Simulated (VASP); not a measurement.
# FeCu (Fm-3m) in VASP: reference runs

Aim: a first look at FeCu with PBE, on the cell as given.

All numbers are computed with VASP 6.6.1; they aren't measurements. Logs are shortened: lines on timing, memory, paths and dates and some standing lists are left out, and cuts for length are marked.

## 1. The structure

It takes space group Fm-3m (No. 225, cubic). The conventional cell has a = 4.339 Å, b = 4.339 Å, c = 4.339 Å, α = 90.00°, β = 90.00°, γ = 90.00°. Around Fe (site symmetry m-3m) lie 6 Cu at 2.17 Å. Around Cu (site symmetry m-3m) lie 6 Fe at 2.17 Å.

The cell was built by a generator and needn't be a form met in nature.

## 2. Single point, PBE, collinear spin, ferromagnetic start

File INCAR:

```
  PREC = Accurate
  ENCUT = 520
  EDIFF = 1E-7
  ISMEAR = -1
  SIGMA = 0.05
  LREAL = F
  LASPH = T
  NELM = 150
  ALGO = Normal
  ISIF = 2
  LWAVE = F
  LCHARG = F
  ISPIN = 2
  MAGMOM = 3 0.6
  LORBIT = 11
  LMAXMIX = 4
  GGA = PE
  NBANDS = 20
```

File KPOINTS:

```
regular mesh
0
Gamma
  11 11 11
```

File POSCAR:

```
FeCu
1.0
    0.0000000000      2.1696575300      2.1696575300
    2.1696575300      0.0000000000      2.1696575300
    2.1696575300      2.1696575300      0.0000000000
Fe Cu
1 1
Direct
    0.5000000000      0.5000000000      0.5000000000
    0.0000000000      0.0000000000      0.0000000000
```

Potentials or basis: VASP PAW PBE potentials, release 64 (Fe, Cu).

Command:

```sh
$ cat potpaw_PBE.64/Fe/POTCAR potpaw_PBE.64/Cu/POTCAR > POTCAR
$ mpirun -np 1 vasp_std > vasp.out
```

OUTCAR:

```text
PREC = Accurate
   ENCUT = 520
   EDIFF = 1E-7
   ISMEAR = -1
   LREAL = F
   LASPH = T
   NELM = 150
   ISIF = 2
   ISPIN = 2
   LORBIT = 11
   GGA = PE

 ion  position               nearest neighbor table
   1  0.500  0.500  0.500-   2 2.17   2 2.17   2 2.17   2 2.17   2 2.17   2 2.17
   2  0.000  0.000  0.000-   1 2.17   1 2.17   1 2.17   1 2.17   1 2.17   1 2.17

  LATTYP: Found a face centered cubic cell.
 ALAT       =     4.3393150600

  Lattice vectors:

 A1 = (   0.0000000000,   2.1696575300,   2.1696575300)
 A2 = (   2.1696575300,   0.0000000000,   2.1696575300)
 A3 = (   2.1696575300,   2.1696575300,   0.0000000000)

Analysis of symmetry for initial positions (statically):
=====================================================================
 Subroutine PRICEL returns:
 Original cell was already a primitive cell.

 Routine SETGRP: Setting up the symmetry group for a
 face centered cubic supercell.

 Subroutine GETGRP returns: Found 48 space group operations
 (whereof 48 operations were pure point group operations)
 out of a pool of 48 trial point group operations.

The static configuration has the point symmetry O_h .

Analysis of symmetry for dynamics (positions and initial velocities):
=====================================================================
 Subroutine PRICEL returns:
 Original cell was already a primitive cell.

 Routine SETGRP: Setting up the symmetry group for a
 face centered cubic supercell.

 Subroutine GETGRP returns: Found 48 space group operations
 (whereof 48 operations were pure point group operations)
 out of a pool of 48 trial point group operations.

The dynamic configuration has the point symmetry O_h .

Analysis of structural, dynamic, and magnetic symmetry:
=====================================================================
 Subroutine PRICEL returns:
 Original cell was already a primitive cell.

 Routine SETGRP: Setting up the symmetry group for a
 face centered cubic supercell.

 Subroutine GETGRP returns: Found 48 space group operations
 (whereof 48 operations were pure point group operations)
 out of a pool of 48 trial point group operations.

The overall configuration has the point symmetry O_h .

 Subroutine INISYM returns: Found 48 space group operations
 (whereof 48 operations are pure point group operations),
 and found     1 'primitive' translations

----------------------------------------------------------------------------------------

                                     Primitive cell

  volume of cell :      20.4270

  direct lattice vectors                    reciprocal lattice vectors
     0.000000000  2.169657530  2.169657530    -0.230451116  0.230451116  0.230451116
     2.169657530  0.000000000  2.169657530     0.230451116 -0.230451116  0.230451116
     2.169657530  2.169657530  0.000000000     0.230451116  0.230451116 -0.230451116

  length of vectors
     3.068359105  3.068359105  3.068359105     0.399153042  0.399153042  0.399153042

  position of ions in fractional coordinates (direct lattice)
     0.500000000  0.500000000  0.500000000
     0.000000000  0.000000000  0.000000000

  ion indices of the primitive-cell ions
   primitive index   ion index
                 1           1
                 2           2

----------------------------------------------------------------------------------------

 KPOINTS: regular mesh

Automatic generation of k-mesh.
 Grid dimensions read from file:
 generate k-points for:   11   11   11

 Generating k-lattice:

  Cartesian coordinates                     Fractional coordinates (reciprocal lattice)
    -0.020950101  0.020950101  0.020950101     0.090909091  0.000000000  0.000000000
     0.020950101 -0.020950101  0.020950101     0.000000000  0.090909091  0.000000000
     0.020950101  0.020950101 -0.020950101     0.000000000  0.000000000  0.090909091

  Length of vectors
     0.036286640  0.036286640  0.036286640

  Shift w.r.t. Gamma in fractional coordinates (k-lattice)
     0.000000000  0.000000000  0.000000000

 Subroutine IBZKPT returns following result:
 ===========================================

 Found     56 irreducible k-points:

 Following reciprocal coordinates:
            Coordinates               Weight
  0.000000  0.000000  0.000000      1.000000
  0.090909  0.000000  0.000000      8.000000
  0.181818  0.000000  0.000000      8.000000
  0.272727  0.000000  0.000000      8.000000
  0.363636  0.000000  0.000000      8.000000
  0.454545  0.000000  0.000000      8.000000
[... 16 lines left out ...]
 -0.272727  0.181818  0.000000     24.000000
 -0.181818  0.181818  0.000000     12.000000
 [... further k-points ...]
   k-points           NKPTS =     56   k-points in BZ     NKDIM =     56   number of bands    NBANDS=     20
   number of dos      NEDOS =    301   number of ions     NIONS =      2
   total plane-waves  NPLWV =  13824
   dimension x,y,z NGX =    24 NGY =   24 NGZ =   24
   dimension x,y,z NGXF=    48 NGYF=   48 NGZF=   48
   ions per type =               1   1
   NGX,Y,Z   is equivalent  to a cutoff of  13.00, 13.00, 13.00 a.u.
   NGXF,Y,Z  is equivalent  to a cutoff of  26.01, 26.01, 26.01 a.u.
 SYSTEM =  unknown system
   PREC   = accura    normal or accurate (medium, high low for compatibility)
   ISTART =      0    job   : 0-new  1-cont  2-samecut
   ICHARG =      2    charge: 1-file 2-atom 10-const
   ISPIN  =      2    spin polarized calculation?
   LNONCOLLINEAR =      F non collinear calculations
   LSORBIT =      F    spin-orbit coupling
   LASPH  =      T    aspherical Exc in radial PAW
   ENCUT  =  520.0 eV  38.22 Ry    6.18 a.u.   5.71  5.71  5.71*2*pi/ulx,y,z
   NELM   =    150;   NELMIN=  2; NELMDL= -5     # of ELM steps
   EDIFF  = 0.1E-06   stopping-criterion for ELM
   LREAL  =      F    real-space projection
   EDIFFG = 0.1E-05   stopping-criterion for IOM
   NSW    =      0    number of steps for IOM
   IBRION =     -1    ionic relax: 0-MD 1-quasi-New 2-CG
   NFREE  =      0    steps in history (QN), initial steepest desc. (CG)
   ISIF   =      2    stress and relaxation
   ISYM   =      2    0-nonsym 1-usesym 2-fastsym
   POTIM  = 0.5000    time-step for ionic-motion
   TEBEG  =    0.0;   TEEND  =   0.0 temperature during run
   PSTRESS=    0.0 pullay stress
   NELECT =      19.0000    total number of electrons
   NUPDOWN=      -1.0000    fix difference up-down
   EMIN   =  10.00;   EMAX   =-10.00  energy-range for DOS
   EFERMI =   0.00;   METHOD = LEGACY
   ISMEAR =    -1;   SIGMA  =   0.05  broadening in eV -4-tet -1-fermi 0-gaus
   EFERMI_NEDOS =   21; number of points for ismear=-14 and -15
   IALGO  =     38    algorithm
   IMIX   =      4    mixing-type and parameters
     AMIX     =   0.40;   BMIX     =  1.00
     AMIX_MAG =   1.60;   BMIX_MAG =  1.00
  volume/ion in A,a.u.               =      10.21        68.92
  Fermi-wavevector in a.u.,A,eV,Ry     =   1.598054  3.019885 34.746250  2.553777
  Thomas-Fermi vector in A             =   2.695564
   LORBIT       =     11    0 simple, 1 ext, 2 COOP (PROOUT), +10 PAW based schemes
   GGA     = PE    functional components
   LHFCALC =     F    Hartree Fock is set to
   AEXX    =    0.0000 exact exchange contribution
   IVDW    =     0    specifies the selected vdW correction
   LEPSILON=     F    determine dielectric tensor
   LRPA    =     F    only Hartree local field effects (RPA)
 spin polarized calculation
  energy-cutoff  :      520.00
  volume of cell :       20.43
 maximum number of plane-waves:       560
   NGX = 11   NGY = 11   NGZ = 11

 number of electron      19.0000006 magnetization       2.6801724

 Free energy of the ion-electron system (eV)
  ---------------------------------------------------
  ext. energy  EPLUGINS =         0.00000000
  ---------------------------------------------------
  free energy    TOTEN  =        -9.04181284 eV

  energy without entropy =       -9.02739748  energy(sigma->0) =       -9.03460516

 E-fermi :   8.6053     XC(G=0): -13.5696

 val. band max:        8.5787901351   @ k =   0.3636   0.1818   0.0909
 cond. band min:       8.6060739700   @ k =   0.2727   0.0000   0.0000
 fundamental gap:      0.0272838349
 Fermi energy:         8.6052690787

 spin component 1

 k-point     1 :       0.0000    0.0000    0.0000
  band No.  band energies     occupation
      1      -1.4298      1.00000
      2       2.7613      1.00000
      3       2.7613      1.00000
      4       3.0414      1.00000
      5       3.0414      1.00000
      6       3.0414      1.00000
[... 12 lines left out ...]
     19      30.2164      0.00000
     20      30.2164      0.00000
[... 507 lines left out ...]
 k-point    24 :      -0.1818    0.1818    0.0000
  band No.  band energies     occupation
      1       0.6827      1.00000
      2       2.9326      1.00000
      3       3.2756      1.00000
      4       3.7328      1.00000
      5       3.7358      1.00000
      6       4.1881      1.00000
[... 12 lines left out ...]
     19      31.5847      0.00000
     20      32.9803      0.00000

 [... further k-points ...]

 spin component 2

 k-point     1 :       0.0000    0.0000    0.0000
  band No.  band energies     occupation
      1      -1.2848      1.00000
      2       3.4130      1.00000
      3       3.4131      1.00000
      4       3.7906      1.00000
      5       3.7906      1.00000
      6       3.7908      1.00000
[... 12 lines left out ...]
     19      30.7615      0.00000
     20      30.7615      0.00000
[... 507 lines left out ...]
 k-point    24 :      -0.1818    0.1818    0.0000
  band No.  band energies     occupation
      1       0.8562      1.00000
      2       3.6072      1.00000
      3       3.8501      1.00000
      4       4.2474      1.00000
      5       4.3913      1.00000
      6       4.7796      1.00000
[... 12 lines left out ...]
     19      32.1391      0.00000
     20      33.3203      0.00000

 [... further k-points ...]

------------------------ aborting loop because EDIFF is reached ----------------------------------------

  FORCE on cell =-STRESS in cart. coord.  units (eV):
  Direction    XX          YY          ZZ          XY          YZ          ZX
  --------------------------------------------------------------------------------------
  -------------------------------------------------------------------------------------
  Total        9.7303237      9.7303237      9.7303237      0.0000000      0.0000000      0.0000000
  in kB      763.1928793    763.1928793    763.1928793      0.0000000      0.0000000      0.0000000
  external PRESSURE =     763.1928793 kB  Pullay stress =       0.0000000 kB

 VOLUME and BASIS-vectors are now :
 -----------------------------------------------------------------------------
  energy-cutoff  :      520.00
  volume of cell :       20.43
      direct lattice vectors                 reciprocal lattice vectors
     0.000000000  2.169657530  2.169657530    -0.230451116  0.230451116  0.230451116
     2.169657530  0.000000000  2.169657530     0.230451116 -0.230451116  0.230451116
     2.169657530  2.169657530  0.000000000     0.230451116  0.230451116 -0.230451116

 POSITION                                       TOTAL-FORCE (eV/Angst)
 -----------------------------------------------------------------------------------
      2.16966      2.16966      2.16966         0.000000      0.000000     -0.000000
      0.00000      0.00000      0.00000        -0.000000     -0.000000      0.000000
 -----------------------------------------------------------------------------------
    total drift:                                0.000000     -0.000000     -0.000000

  FREE ENERGIE OF THE ION-ELECTRON SYSTEM (eV)
  ---------------------------------------------------
  free  energy   TOTEN  =        -9.0418128371 eV

  energy  without entropy=       -9.0273974843  energy(sigma->0) =       -9.03460516

 total charge

# of ion       s       p       d       tot
------------------------------------------
    1        0.525   0.596   6.435   7.556
    2        0.678   0.621   9.199  10.499
--------------------------------------------------
tot          1.203   1.217  15.634  18.054

 magnetization (x)

# of ion       s       p       d       tot
------------------------------------------
    1        0.011  -0.010   2.464   2.465
    2       -0.032  -0.044   0.277   0.201
--------------------------------------------------
tot         -0.021  -0.054   2.740   2.666
```

Wall time 30 s (1 thread of Intel Xeon Platinum 8488C (Sapphire Rapids), shared host); peak memory 0.16 GiB.

What came out:

* Free energy: -9.0418 eV
* Pressure: 76.3 GPa
* Band gap on the k mesh: none (metal or under the smearing width)
* Net moment: 2.68 μB per cell
* Site moments: Fe +2.46; Cu +0.20 μB
* Valence electrons inside the program's atomic spheres: Fe 7.56; Cu 10.50

Levels at points of the mesh, in eV from the Fermi level:
Spin up:
| k point | band 8 | band 9 | band 10 | band 11 | band 12 | band 13 | band 14 | band 15 |
| --- | --- | --- | --- | --- | --- | --- | --- | --- |
| (0.00, 0.00, 0.00) | -1.28 | -1.28 | 0.10 | 0.10 | 13.34 | 13.34 | 13.34 | 13.48 |
Spin down:
| k point | band 5 | band 6 | band 7 | band 8 | band 9 | band 10 | band 11 | band 12 |
| --- | --- | --- | --- | --- | --- | --- | --- | --- |
| (0.00, 0.00, 0.00) | -4.81 | -4.81 | 0.86 | 0.86 | 0.86 | 1.65 | 1.65 | 13.28 |

Caveat: the pressure on the cell as given is tens of GPa.
